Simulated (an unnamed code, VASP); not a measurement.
# Cross-check of ZrO2 between VASP and the unnamed code

Wanted: the spread between two codes on one cell, functional and k mesh. The two relaxations start from unlike cells of this crystal (the structure described is the unnamed code's start), so only their ends are compared.

Calculated with the unnamed code; plane waves, with VASP 6.6.1 beside it; PBEsol.

## 1. Starting point

Symmetry: Fm-3m, No. 225, cubic system. The conventional cell has a = 5.120 Å, b = 5.120 Å, c = 5.120 Å, α = 90.00°, β = 90.00°, γ = 90.00°. Nearest to Zr lie 8 O at 2.22 Å. Nearest to O lie 4 Zr at 2.22 Å. Farther neighbours and most contacts between anions are not listed.

## 2. VASP: relaxation of cell and atoms, PBEsol

The relaxed volume is the usual yardstick between codes: in a stiff, nearly cubic crystal its relative difference is about their pressure difference at one cell divided by the bulk modulus.

Lines of VASP's logs that name or quote its potential files are left out.

File INCAR:

```
SYSTEM = ZrO2
PREC = Accurate
ENCUT = 600
EDIFF = 1E-07
NELM = 120
ISMEAR = -1
SIGMA = 0.02
LREAL = .FALSE.
ALGO = Normal
GGA = PS
NBANDS = 60
LASPH = .TRUE.
LORBIT = 11
LWAVE = .FALSE.
LCHARG = .FALSE.
ISIF = 3
IBRION = 2
NSW = 80
EDIFFG = -0.005
GGA_COMPAT = .FALSE.
NELMIN = 4
EFERMI = MIDGAP
KPAR = 2
```

File POSCAR:

```
ZrO2
1.0
    5.0651309215      0.0000000000      0.0000000000
    0.0000000000      5.0651309215      0.0000000000
    0.0000000000      0.0000000000      5.0651309215
Zr O
4 8
Direct
    0.0000000000      0.0000000000      0.0000000000
    0.5000000000      0.5000000000      0.0000000000
    0.5000000000      0.0000000000      0.5000000000
    0.0000000000      0.5000000000      0.5000000000
    0.2500000000      0.2500000000      0.2500000000
    0.7500000000      0.7500000000      0.7500000000
    0.7500000000      0.7500000000      0.2500000000
    0.2500000000      0.2500000000      0.7500000000
    0.7500000000      0.2500000000      0.7500000000
    0.2500000000      0.7500000000      0.2500000000
    0.2500000000      0.7500000000      0.7500000000
    0.7500000000      0.2500000000      0.2500000000
```

File KPOINTS:

```
Automatic mesh
0
Gamma
5 5 5
0 0 0
```

The projector-augmented-wave data sets are Zr_sv and O (PBE family, release 64).

Launch:

```
mpirun -np 2 vasp_std
```

Numbers of over 12 decimals in the logs are rounded to 6 here.

The log of the run:

```text
[banner, memory and clock lines left out]
running    2 mpi-ranks, on    1 nodes
 distrk:  each k-point on    1 cores,    2 groups
 distr:  one band on    1 cores,    1 groups

 POSCAR found type information on POSCAR ZrO
 POSCAR found :  2 types and      12 ions
|                                                                             |
|               ----> ADVICE to this user running VASP <----                  |
|                                                                             |
|     You enforced a specific xc type in the INCAR file but a different       |
|     [... a line on the potential file left out ...]
|     I HOPE YOU KNOW WHAT YOU ARE DOING!                                     |
|                                                                             |

 LDA part: xc-table for (Slater+PW92), standard interpolation
 POSCAR, INCAR and KPOINTS ok, starting setup
 FFT: planning ... GRIDC
 FFT: planning ... GRID_SOFT
 FFT: planning ... GRID
 WAVECAR not read
 entering main loop
       N       E                     dE             d eps       ncg     rms          rms(c)
DAV:   1     0.100386821603E+04    0.10039E+04   -0.59053E+04  1200   0.184E+03
DAV:   2    -0.566170128218E+02   -0.10605E+04   -0.10186E+04  1420   0.483E+02
DAV:   3    -0.137949841556E+03   -0.81333E+02   -0.80774E+02  1636   0.128E+02
DAV:   4    -0.142821561027E+03   -0.48717E+01   -0.48660E+01  1760   0.254E+01
DAV:   5    -0.143011435999E+03   -0.18987E+00   -0.18985E+00  1592   0.406E+00    0.504E+01
DAV:   6    -0.119906118592E+03    0.23105E+02   -0.11874E+02  1532   0.479E+01    0.219E+01
DAV:   7    -0.119830624348E+03    0.75494E-01   -0.78030E+00  1552   0.113E+01    0.120E+01
DAV:   8    -0.119719322599E+03    0.11130E+00   -0.84556E-01  1416   0.458E+00    0.109E+00
DAV:   9    -0.119717742639E+03    0.15800E-02   -0.15907E-01  1484   0.142E+00    0.751E-01
DAV:  10    -0.119718048376E+03   -0.30574E-03   -0.42281E-02  1444   0.106E+00    0.368E-01
DAV:  11    -0.119717825912E+03    0.22246E-03   -0.89762E-03  1384   0.453E-01    0.235E-01
DAV:  12    -0.119717570947E+03    0.25496E-03   -0.11003E-03  1448   0.150E-01    0.231E-02
DAV:  13    -0.119717576572E+03   -0.56246E-05   -0.93226E-05  1688   0.400E-02    0.192E-02
DAV:  14    -0.119717576958E+03   -0.38614E-06   -0.22238E-06  1516   0.668E-03    0.135E-02
DAV:  15    -0.119717577014E+03   -0.55774E-07   -0.25548E-06  1344   0.693E-03    0.109E-03
DAV:  16    -0.119717577044E+03   -0.29877E-07   -0.10474E-07   748   0.160E-03
   1 F= -.11971758E+03 E0= -.11971758E+03  d E =-.119718E+03
 curvature:   0.00 expect dE= 0.000E+00 dE for cont linesearch  0.000E+00
 trial: gam= 0.00000 g(F)=  0.220E-57 g(S)=  0.674E-04 ort = 0.000E+00 (trialstep = 0.100E+01)
 search vector abs. value=  0.674E-04
 bond charge predicted
       N       E                     dE             d eps       ncg     rms          rms(c)
DAV:   1    -0.119717993046E+03   -0.41603E-03   -0.15107E-02  1256   0.710E-01    0.252E-01
DAV:   2    -0.119717656078E+03    0.33697E-03   -0.15049E-03  1400   0.175E-01    0.984E-02
DAV:   3    -0.119717564401E+03    0.91677E-04   -0.28490E-04  1692   0.873E-02    0.218E-02
DAV:   4    -0.119717562822E+03    0.15785E-05   -0.40012E-05  1684   0.236E-02    0.171E-02
DAV:   5    -0.119717563696E+03   -0.87396E-06   -0.55726E-06  1840   0.603E-03    0.926E-03
DAV:   6    -0.119717562273E+03    0.14235E-05   -0.49299E-06  1876   0.729E-03    0.136E-03
DAV:   7    -0.119717562177E+03    0.96074E-07   -0.42973E-07  1024   0.240E-03
   2 F= -.11971756E+03 E0= -.11971756E+03  d E =0.148669E-04
 trial-energy change:    0.000015  1 .order    0.000016   -0.000067    0.000100
 step:   0.4145(harm=  0.4035)  dis= 0.00000  next Energy=  -119.717591 (dE=-0.141E-04)
 bond charge predicted
       N       E                     dE             d eps       ncg     rms          rms(c)
DAV:   1    -0.119717738267E+03   -0.17599E-03   -0.51958E-03  1252   0.416E-01    0.148E-01
DAV:   2    -0.119717618510E+03    0.11976E-03   -0.51747E-04  1388   0.103E-01    0.580E-02
DAV:   3    -0.119717584660E+03    0.33850E-04   -0.97353E-05  1676   0.515E-02    0.128E-02
DAV:   4    -0.119717585698E+03   -0.10376E-05   -0.13861E-05  1680   0.137E-02    0.101E-02
DAV:   5    -0.119717588252E+03   -0.25546E-05   -0.18293E-06  1656   0.354E-03    0.538E-03
DAV:   6    -0.119717590929E+03   -0.26769E-05   -0.16671E-06  1860   0.419E-03    0.752E-04
DAV:   7    -0.119717590977E+03   -0.47778E-07   -0.10337E-07   724   0.129E-03
   3 F= -.11971759E+03 E0= -.11971759E+03  d E =-.139334E-04
 curvature:  -0.20 expect dE=-0.728E-07 dE for cont linesearch -0.728E-07
 trial: gam= 0.00000 g(F)=  0.936E-57 g(S)=  0.361E-06 ort =-0.493E-05 (trialstep = 0.883E+00)
 search vector abs. value=  0.361E-06
 reached required accuracy - stopping structural energy minimisation
```

Parts of OUTCAR (step 2):

```text
ion  position               nearest neighbor table
   1  0.000  0.000  0.000-   5 2.19   6 2.19   7 2.19   8 2.19   9 2.19  10 2.19  11 2.19  12 2.19
                             4 3.58   2 3.58   3 3.58   3 3.58   4 3.58   2 3.58   4 3.58   4 3.58
   2  0.500  0.500  0.000-   5 2.19   6 2.19   7 2.19   8 2.19   9 2.19  10 2.19  11 2.19  12 2.19
                             4 3.58   1 3.58   3 3.58   3 3.58   4 3.58   1 3.58   3 3.58   3 3.58
   3  0.500  0.000  0.500-   5 2.19   6 2.19   7 2.19   8 2.19   9 2.19  10 2.19  11 2.19  12 2.19
                             4 3.58   1 3.58   2 3.58   1 3.58   2 3.58   2 3.58   4 3.58   2 3.58
   4  0.000  0.500  0.500-   5 2.19   6 2.19   7 2.19   8 2.19   9 2.19  10 2.19  11 2.19  12 2.19
                             3 3.58   1 3.58   2 3.58   1 3.58   2 3.58   1 3.58   3 3.58   1 3.58
   5  0.250  0.250  0.250-   1 2.19   2 2.19   3 2.19   4 2.19
   6  0.750  0.750  0.750-   1 2.19   2 2.19   3 2.19   4 2.19
   7  0.750  0.750  0.250-   1 2.19   2 2.19   3 2.19   4 2.19
   8  0.250  0.250  0.750-   1 2.19   2 2.19   3 2.19   4 2.19
   9  0.750  0.250  0.750-   1 2.19   2 2.19   3 2.19   4 2.19
  10  0.250  0.750  0.250-   1 2.19   2 2.19   3 2.19   4 2.19
  11  0.250  0.750  0.750-   1 2.19   2 2.19   3 2.19   4 2.19
  12  0.750  0.250  0.250-   1 2.19   2 2.19   3 2.19   4 2.19

  LATTYP: Found a simple cubic cell.
 ALAT       =     5.0651309215

 Subroutine GETGRP returns: Found 48 space group operations
 (whereof 48 operations were pure point group operations)

The static configuration has the point symmetry O_h .

 Found     10 irreducible k-points:

   k-points           NKPTS =     10   k-points in BZ     NKDIM =     10   number of bands    NBANDS=     60

   dimension x,y,z NGX =    40 NGY =   40 NGZ =   40
   dimension x,y,z NGXF=    80 NGYF=   80 NGZF=   80

   ENCUT  =  600.0 eV  44.10 Ry    6.64 a.u.  10.12 10.12 10.12*2*pi/ulx,y,z

   NELECT =      96.0000    total number of electrons

 k-points in reciprocal lattice and weights: Automatic mesh
   0.00000000  0.00000000  0.00000000       0.008
   0.20000000  0.00000000  0.00000000       0.048
   0.40000000  0.00000000  0.00000000       0.048
   0.20000000  0.20000000  0.00000000       0.096
   0.40000000  0.20000000  0.00000000       0.192
   0.40000000  0.40000000  0.00000000       0.096
   0.20000000  0.20000000  0.20000000       0.064
   0.40000000  0.20000000  0.20000000       0.192
   0.40000000  0.40000000  0.20000000       0.192
   0.40000000  0.40000000  0.40000000       0.064

 average (electrostatic) potential at core
       1 -75.3849       2 -75.3849       3 -75.3849       4 -75.3849       5 -66.3913
       6 -66.3913       7 -66.3913       8 -66.3913       9 -66.3913      10 -66.3913
      11 -66.3913      12 -66.3913

 E-fermi :   8.9101

 k-point     1 :       0.0000    0.0000    0.0000
  band No.  band energies     occupation
    ...
     44       6.7048      2.00000
     45       6.7048      2.00000
     46       7.2501      2.00000
     47       7.2501      2.00000
     48       7.2501      2.00000
     49      10.5700      0.00000
     50      10.5700      0.00000
     51      11.0059      0.00000
     52      11.0059      0.00000
     53      11.0059      0.00000
    ...

 k-point     2 :       0.2000    0.0000    0.0000
  band No.  band energies     occupation
    ...
     44       6.4988      2.00000
     45       6.7340      2.00000
     46       6.7340      2.00000
     47       7.1823      2.00000
     48       7.1823      2.00000
     49      10.6856      0.00000
     50      10.9414      0.00000
     51      11.1448      0.00000
     52      11.2002      0.00000
     53      11.2002      0.00000
    ...

 k-point     3 :       0.4000    0.0000    0.0000
  band No.  band energies     occupation
    ...
     44       6.5351      2.00000
     45       6.7387      2.00000
     46       6.7387      2.00000
     47       7.0640      2.00000
     48       7.0640      2.00000
     49      11.0069      0.00000
     50      11.3794      0.00000
     51      11.3996      0.00000
     52      11.4495      0.00000
     53      11.5802      0.00000
    ...

  Total       -0.0054701     -0.0054701     -0.0054701     -0.0000000     -0.0000000      0.0000000
  in kB       -0.0674172     -0.0674172     -0.0674172     -0.0000000     -0.0000000      0.0000000
  external PRESSURE =      -0.0674172 kB  Pullay stress =       0.0000000 kB

  energy-cutoff  :      600.00
  volume of cell :      130.00
      direct lattice vectors                 reciprocal lattice vectors
     5.065762072  0.000000000  0.000000000     0.197403665 -0.000000000  0.000000000
     0.000000000  5.065762072  0.000000000    -0.000000000  0.197403665 -0.000000000
    -0.000000000  0.000000000  5.065762072    -0.000000000 -0.000000000  0.197403665

 POSITION                                       TOTAL-FORCE (eV/Angst)
 -----------------------------------------------------------------------------------
      0.00000      0.00000      0.00000        -0.000000      0.000000      0.000000
      2.53288      2.53288      0.00000         0.000000      0.000000      0.000000
      2.53288      0.00000      2.53288        -0.000000      0.000000     -0.000000
      0.00000      2.53288      2.53288         0.000000      0.000000      0.000000
      1.26644      1.26644      1.26644        -0.000000      0.000000     -0.000000
      3.79932      3.79932      3.79932         0.000000      0.000000      0.000000
      3.79932      3.79932      1.26644        -0.000000     -0.000000     -0.000000
      1.26644      1.26644      3.79932         0.000000      0.000000      0.000000
      3.79932      1.26644      3.79932        -0.000000     -0.000000     -0.000000
      1.26644      3.79932      1.26644         0.000000     -0.000000      0.000000
      1.26644      3.79932      3.79932        -0.000000     -0.000000     -0.000000
      3.79932      1.26644      1.26644         0.000000      0.000000      0.000000
 -----------------------------------------------------------------------------------
    total drift:                                0.000000      0.000000      0.000000

  FREE ENERGIE OF THE ION-ELECTRON SYSTEM (eV)
  ---------------------------------------------------
  free  energy   TOTEN  =      -119.7175909772 eV

  energy  without entropy=     -119.7175909772  energy(sigma->0) =     -119.71759098

 reached required accuracy - stopping structural energy minimisation

 total charge
# of ion       s       p       d       tot
------------------------------------------
    1        2.174   6.054   1.338   9.566
    2        2.174   6.054   1.338   9.566
    3        2.174   6.054   1.338   9.566
    4        2.174   6.054   1.338   9.566
    5        1.556   3.527   0.000   5.083
    6        1.556   3.527   0.000   5.083
    7        1.556   3.527   0.000   5.083
    8        1.556   3.527   0.000   5.083
    9        1.556   3.527   0.000   5.083
   10        1.556   3.527   0.000   5.083
   11        1.556   3.527   0.000   5.083
   12        1.556   3.527   0.000   5.083
--------------------------------------------------
tot         21.143  52.436   5.351  78.930

[... 3 further parts left out ...]
```

(Part 1 of 2 ends here.)

[Lines on the potential files, build, host, timing and source positions are cut from VASP's logs without a mark.]

[Logs are printed without paths, hosts, clocks, repeated set-up lines and the standing remarks that a program may print on its own settings, such as how far it seeks lower states.]

[Hosts, paths, dates, database ids (printed as entryN), source tags and the programs' standing remarks are cut or masked in the printed files.]

[VASP runs that did not converge can be left out without a line of their own.]
